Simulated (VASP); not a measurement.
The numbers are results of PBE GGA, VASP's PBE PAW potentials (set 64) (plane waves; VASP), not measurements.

The input files of a VASP run:

### INCAR
```
SYSTEM=RuAl
PREC=Accurate; ENCUT=400; LREAL=.FALSE.
LASPH=.TRUE.
EDIFF=1E-6; NELM=100; ALGO=Normal
LMAXMIX=4
ISMEAR=1; SIGMA=0.1
GGA=PE
ISIF=2
LWAVE=.FALSE.; LCHARG=.FALSE.
```

### KPOINTS
```
Automatic
0
G
  11 11 11
0 0 0
```

POSCAR:
```
RuAl
1
    3.0298780000     0.0000000000     0.0000000000
    0.0000000000     2.9250070000     0.0000000000
    0.0000000000     0.0000000000     2.9161720000
Al Ru
1 1
Direct
  0.5000000000   0.5000000000   0.5000000000
  0.0314700000   0.0000000000   0.0000000000
```

POTCAR, in this order: Al Ru_pv (PBE.64 set). Program: vasp_std.

The resulting files:

**OSZICAR**
```
       N       E                     dE             d eps       ncg     rms          rms(c)
DAV:   1     0.888571422433E+02    0.88857E+02   -0.81603E+03  5312   0.109E+03
DAV:   2    -0.131308197203E+02   -0.10199E+03   -0.98000E+02  5680   0.309E+02
DAV:   3    -0.148147155167E+02   -0.16839E+01   -0.16547E+01  6136   0.411E+01
DAV:   4    -0.148310767984E+02   -0.16361E-01   -0.16351E-01  6048   0.406E+00
DAV:   5    -0.148314862360E+02   -0.40944E-03   -0.40943E-03  6360   0.556E-01    0.132E+01
DAV:   6    -0.142292524359E+02    0.60223E+00   -0.35271E+00  5432   0.216E+01    0.251E+00
DAV:   7    -0.141663502478E+02    0.62902E-01   -0.24277E-01  5452   0.589E+00    0.227E+00
DAV:   8    -0.141524477899E+02    0.13902E-01   -0.16324E-02  5812   0.121E+00    0.219E-01
DAV:   9    -0.141523225431E+02    0.12525E-03   -0.37251E-04  6124   0.212E-01    0.131E-01
DAV:  10    -0.141523147817E+02    0.77614E-05   -0.61356E-05  5900   0.854E-02    0.299E-02
DAV:  11    -0.141523134330E+02    0.13487E-05   -0.77926E-06  5912   0.367E-02    0.612E-03
DAV:  12    -0.141523134242E+02    0.87744E-08   -0.33031E-07  2908   0.729E-03
   1 F= -.14152313E+02 E0= -.14152077E+02  d E =-.710019E-03
```

File OUTCAR:
```
------------------------ aborting loop because EDIFF is reached ----------------------------------------
  FORCE on cell =-STRESS in cart. coord.  units (eV):
  Direction    XX          YY          ZZ          XY          YZ          ZX
  --------------------------------------------------------------------------------------
  Total        1.0315621      2.1613625      2.2513361      0.0000000      0.0000000      0.0000000
  in kB       63.9500341    133.9901935    139.5679619      0.0000000      0.0000000      0.0000000
  external PRESSURE =     112.5027298 kB  Pullay stress =       0.0000000 kB
  volume of cell :       25.84
      direct lattice vectors                 reciprocal lattice vectors
     3.029878000  0.000000000  0.000000000     0.330046292  0.000000000  0.000000000
     0.000000000  2.925007000  0.000000000     0.000000000  0.341879524  0.000000000
     0.000000000  0.000000000  2.916172000     0.000000000  0.000000000  0.342915301
 POSITION                                       TOTAL-FORCE (eV/Angst)
 -----------------------------------------------------------------------------------
      1.51494      1.46250      1.45809         0.891925      0.000000      0.000000
      0.09535      0.00000      0.00000        -0.891925      0.000000      0.000000
 -----------------------------------------------------------------------------------
    total drift:                                0.000228      0.000000      0.000003
  FREE ENERGIE OF THE ION-ELECTRON SYSTEM (eV)
  ---------------------------------------------------
  free  energy   TOTEN  =       -14.1523134242 eV

  energy  without entropy=      -14.1516034047  energy(sigma->0) =      -14.15207675
```
(Selected blocks of OUTCAR.)

**OUTCAR**
```
 val. band max:       11.2197156581   @ k =   0.0909   0.0909   0.3636

 cond. band min:      11.2261245420   @ k =   0.0000   0.1818   0.0909


 Fermi energy:        11.2252747210

 k-point     1 :       0.0000    0.0000    0.0000
  band No.  band energies     occupation
      1     -30.5748      2.00000
      2     -30.5404      2.00000
      3     -30.5377      2.00000
      4       1.3432      2.00000
      5       7.4423      2.00000
      6       7.4475      2.00000
      7      11.3296     -0.05814
      8      11.3505     -0.07069
      9      11.5598     -0.00002
     10      16.7566      0.00000
     11      17.8300      0.00000
     12      17.9280      0.00000

 k-point     2 :       0.0909    0.0000    0.0000
  band No.  band energies     occupation
      1     -30.5903      2.00000
      2     -30.5392      2.00000
      3     -30.5365      2.00000
      4       1.4997      2.00000
      5       7.4791      2.00000
      6       7.4987      2.00000
      7      11.1565      1.91069
      8      11.1799      1.68725
      9      11.5765     -0.00001
     10      16.1190      0.00000
     11      18.1324      0.00000
     12      18.2276      0.00000

 k-point     3 :       0.1818    0.0000    0.0000
  band No.  band energies     occupation
      1     -30.6312      2.00000
      2     -30.5360      2.00000
      3     -30.5333      2.00000
      4       1.9576      2.00000
      5       7.5208      2.00000
      6       7.6412      2.00000
      7      10.7445      2.00000
      8      10.7727      2.00000
      9      11.6217     -0.00000
     10      14.8901      0.00000
     11      18.9304      0.00000
     12      19.0200      0.00000

 k-point     4 :       0.2727    0.0000    0.0000
  band No.  band energies     occupation
      1     -30.6835      2.00000
      2     -30.5313      2.00000
      3     -30.5287      2.00000
      4       2.6831      2.00000
      5       7.3644      2.00000
      6       7.8400      2.00000
...
```

The compound is RuAl in the CsCl type structure. The cell was not relaxed at this level, atoms are displaced from their ideal sites. The electron count is odd and the run is not spin-polarised, which forces a metal.
